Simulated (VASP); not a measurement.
Input:

```cif
data_TeZn
_chemical_formula_sum 'Zn1 Te1'
_space_group_name_H-M_alt 'P 1'
_space_group_IT_number 1
_cell_length_a 4.28847
_cell_length_b 4.28847
_cell_length_c 4.28847
_cell_angle_alpha 60.000
_cell_angle_beta 60.000
_cell_angle_gamma 60.000
loop_
_space_group_symop_operation_xyz
  'x, y, z'
loop_
_atom_site_label
_atom_site_type_symbol
_atom_site_fract_x
_atom_site_fract_y
_atom_site_fract_z
_atom_site_occupancy
Zn1 Zn 0.00000 0.00000 0.00000 1
Te1 Te 0.25000 0.25000 0.25000 1
```

Level of theory: PBEsol GGA, VASP's PBE PAW potentials (set 64) (plane waves; VASP 6.6.1). Run with 480 eV cut-off, 8×8×8 Γ-centred mesh, Gaussian smearing of 0.050 eV, potentials Zn Te.

Each relaxation starts from this primitive cell, which is not at zero pressure but at about 0.15 GPa at this level; other phases were not tried.

Question: The cell is relaxed at 1 GPa. What happens?

Answer: The volume per atom goes from 27.88 to 27.45 Å³ (-1.6 %), and the conventional cubic cell becomes a = b = c = 6.0330 Å, α = β = γ = 90.00°, space group F-43m. The gap on the mesh goes from 1.24 to 1.32 eV.

Question: The cell is relaxed at 5 GPa. What happens?

Answer: The volume per atom goes from 27.88 to 25.78 Å³ (-7.6 %), and the conventional cubic cell becomes a = b = c = 5.908 Å, α = β = γ = 90.00°, space group F-43m. The gap on the mesh goes from 1.24 to 1.64 eV.

Failed runs are left out, and for metals the shear rows, which the mesh's noise covers.

The compound is ZnTe in the zinc blende structure.
